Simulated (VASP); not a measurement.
A convergence study with VASP on Zn (hcp): a few settings are varied, all else stays as given below, so the limit is that of these other settings. The cell's lengths are 1 % over those of the tabulated start and one atom is moved, so it is off equilibrium.

```
CELL_PARAMETERS angstrom
      1.34330    -2.32666     0.00000
      1.34330     2.32666     0.00000
      0.00000     0.00000     4.99950
ATOMIC_POSITIONS crystal
  Zn 0.33333 0.66667 0.25000
  Zn 0.68922 0.35589 0.75000
```

These are PBE GGA, VASP's PBE PAW potentials (set 64) (plane waves; VASP 6.6.1) values and carry that method's errors. The last row used: LREAL = Auto, 600 eV cut-off, 13×13×6 Γ-centred mesh, first-order Methfessel-Paxton smearing of 0.10 eV, potentials Zn.

```csv
setting,E (eV/atom),pressure (GPa),largest force (eV/Å),plane waves
"ENCUT = 300, LREAL = .FALSE., PREC = Normal",-1.1135,-2.14,0.031,378
"ENCUT = 400, LREAL = .FALSE., PREC = Normal",-1.1114,-2.60,0.030,592
"ENCUT = 500, LREAL = .FALSE., PREC = Normal",-1.1119,-1.97,0.030,811
"ENCUT = 600, LREAL = .FALSE., PREC = Normal",-1.1117,-2.03,0.030,1075
"ENCUT = 500, LREAL = .FALSE., PREC = Accurate",-1.1118,-1.99,0.030,811
"ENCUT = 600, LREAL = .FALSE., PREC = Accurate",-1.1116,-2.04,0.029,1075
"ENCUT = 300, LREAL = Auto, PREC = Normal",-1.1137,-2.16,0.032,378
"ENCUT = 400, LREAL = Auto, PREC = Normal",-1.1110,-2.66,0.028,592
"ENCUT = 500, LREAL = Auto, PREC = Normal",-1.1117,-1.95,0.029,811
"ENCUT = 600, LREAL = Auto, PREC = Normal",-1.1121,-2.04,0.029,1075
"ENCUT = 300, LREAL = Auto, PREC = Accurate",-1.1135,-2.13,0.030,378
"ENCUT = 400, LREAL = Auto, PREC = Accurate",-1.1114,-2.58,0.031,592
"ENCUT = 500, LREAL = Auto, PREC = Accurate",-1.1121,-1.99,0.030,811
"ENCUT = 600, LREAL = Auto, PREC = Accurate",-1.1117,-2.04,0.030,1075
```

Left out are rungs that failed or repeat a setting and relaxations that didn't move; long series are thinned to 24 rows.

The compound is Zn in the hcp structure. The cell was not relaxed at this level, it is distorted from the ideal structure.
